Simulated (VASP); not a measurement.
These are HSE06 screened hybrid, VASP's PBE PAW potentials (set 64) (plane waves; VASP 6.6.1) values and carry that method's errors.

A VASP calculation is set up with these files.

### INCAR
```
# general
SYSTEM   = C63
PREC     = Normal
ENCUT    = 400
LREAL    = Auto
LASPH    = .TRUE.
ISYM     = 0

# electronic loop
EDIFF    = 1E-5
NELM     = 50
NELMIN   = 4
ALGO     = Normal

# smearing
ISMEAR   = 0
SIGMA    = 0.05

# functional
GGA      = PE
LHFCALC  = .TRUE.
AEXX     = 0.25
HFSCREEN = 0.2
PRECFOCK = Fast

# spin
ISPIN    = 2
MAGMOM   = 63*0.0317
NUPDOWN  = 2

# ions
ISIF     = 0

# output
LWAVE    = .FALSE.
LCHARG   = .FALSE.
LORBIT   = 10
```

KPOINTS:
```
Automatic mesh
0
Gamma
  1 1 1
0 0 0
```

File POSCAR:
```
C63
1
    7.1465551590     0.0000000000     0.0000000000
    0.0000000000     7.1465551590     0.0000000000
    0.0000000000     0.0000000000     7.1465551590
C
63
Direct
  0.4996216346   0.9998838561   0.9998125348
  0.6260935833   0.1235898086   0.1235837859
  0.7496807352   0.2497799536   0.9992962230
  0.8758049068   0.3733089846   0.1236414295
  0.7495917706   0.9992684257   0.2498183943
  0.8757650046   0.1236513079   0.3732816846
  0.0000593494   0.9993597176   0.9993370389
  0.1252907000   0.1243913166   0.1243162224
  0.2502613451   0.2493633440   0.9999386545
  0.3751262226   0.3753227613   0.1247087713
  0.4999324057   0.4995087182   0.9994047813
  0.6240508095   0.6243087944   0.1246842506
  0.7500462960   0.7491338027   0.9999896004
  0.8750431916   0.8740758272   0.1244033181
  0.2501861688   0.0000289448   0.2492908960
  0.3751144162   0.1247170157   0.3753173542
  0.4988837384   0.2526007249   0.2525929451
  0.6339211279   0.3653995938   0.3654903588
  0.7467640168   0.5005349933   0.2526450341
  0.8746892665   0.6243124780   0.3754194079
  0.4999315415   0.9994222740   0.4994758885
  0.6241455611   0.1247122944   0.6243423233
  0.7468424763   0.2526446478   0.5005724011
  0.8747821607   0.3753614533   0.6243853101
  0.7500926300   0.9999992590   0.7491746440
  0.8751323412   0.1243741587   0.8740989661
  0.9995763106   0.4997685068   0.9998506643
  0.1238392660   0.6243193357   0.1227329801
  0.2501671489   0.7492351967   0.9986354181
  0.3750643068   0.8756331685   0.1226768668
  0.0000924619   0.2498148373   0.2497873154
  0.1257255457   0.3751608915   0.3751434463
  0.2502590656   0.5008121529   0.2497649607
  0.3646401045   0.6348157517   0.3611575769
  0.4986055019   0.7492544452   0.2497108421
  0.6241976584   0.8737402231   0.3751637661
  0.9995619455   0.9999252282   0.4996905361
  0.1239355810   0.1228356632   0.6242587084
  0.2503655852   0.2499107651   0.5007338030
  0.3648970675   0.3613654132   0.6346908701
  0.6382018156   0.6347274889   0.6348411230
  0.7495713513   0.7491497770   0.5007779588
  0.8766593022   0.8756142965   0.6242674965
  0.2502494280   0.9986904692   0.7491423870
  0.3751410792   0.1228078417   0.8755074809
  0.4987477707   0.2498838876   0.7491413983
  0.6243192731   0.3751453723   0.8737753471
  0.7497092706   0.5007945518   0.7492516626
  0.8766686832   0.6242633184   0.8755871652
  0.9993984970   0.7491737253   0.2494256742
  0.1246046839   0.8748229820   0.3733304879
  0.0000970380   0.4995174223   0.4995308824
  0.1262578899   0.6234663611   0.6234400113
  0.2518006466   0.7477222520   0.4990267679
  0.3760169552   0.8732816537   0.6234575205
  0.9995208679   0.2494312264   0.7491821564
  0.1247215159   0.3733991417   0.8747533892
  0.2518731054   0.4991212369   0.7476649768
  0.3759648333   0.6235087421   0.8732943670
  0.5004486351   0.7477294957   0.7477495993
  0.6260570827   0.8747903110   0.8747907307
  0.0008099464   0.7492180885   0.7491664069
  0.1256933787   0.8737473224   0.8736750370
```

POTCAR, in this order: C (PBE.64 set). Program: vasp_gam. Read from the step before: WAVECAR.

**Question.** What will the output report for the number of irreducible k-points (NKPTS), largest plane-wave count, FFT grid (NGX, NGY, NGZ)?

**Answer.** 
```
Property                                      Result
--------------------------------------  ------------
number of irreducible k-points (NKPTS)             1
largest plane-wave count                        3310
FFT grid (NGX, NGY, NGZ)                36 × 36 × 36
```

The cell is a supercell with a defect, built from C (diamond): vac_C. The cell's shape comes from a PBE relaxation.
